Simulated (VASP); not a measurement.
Crystal: AsIr.

```xyz
2
Lattice="3.0826 0.0000 0.0000 0.0000 3.0826 0.0000 0.0000 0.0000 3.0826" Properties=species:S:1:pos:R:3 pbc="T T T"
Ir    1.5413    1.5413    1.5413
As    0.0000    0.0000    0.0000
```

* Program: VASP 6.6.1
* Task: relaxation of cell and atoms
* Functional: r2SCAN
* Potentials or basis: VASP PAW PBE potentials, release 64 (Ir, As)
* Cutoff: 550 eV
* k mesh: 11 × 11 × 11
* Occupations: methfessel-paxton, width 0.134 eV
* Spin: no spin polarisation

At the start: pressure 9.3 GPa; volume 14.65 Å³/atom.

Question: Where does the relaxation end?

Answer: Over 3 steps the energy falls by 17.4 meV/atom and the volume is 15.29 Å³/atom (+4.4 %); space group Pm-3m (No. 221, to 0.1 Å) before and after.

Step by step:
```
step  energy change (eV)  largest force (eV/Å)  pressure (GPa)  volume (Å³)
   1              0.0000                0.0000            9.28        29.29
   2              0.0735                0.0000          -12.89        33.04
   3             -0.0347                0.0000           -0.19        30.58
```

Final structure:
```yaml
crystal:
  lattice:
    - [3.12707, 0.00000, 0.00000]
    - [0.00000, 3.12707, 0.00000]
    - [0.00000, 0.00000, 3.12707]
  atoms:
    - { symbol: Ir, position: [0.50000, 0.50000, 0.50000] }
    - { symbol: As, position: [0.00000, 0.00000, 0.00000] }
```

Caveat: the PAW data sets were made with another functional, which shifts forces and pressure a little.

Run time: the r2SCAN cell relaxation behind this (2 atoms in its input) needed 3.6 min on one MPI rank of AMD EPYC (Zen 3). Launch command: `mpirun -np 1 vasp_std > vasp.out`. The host was shared with other jobs.
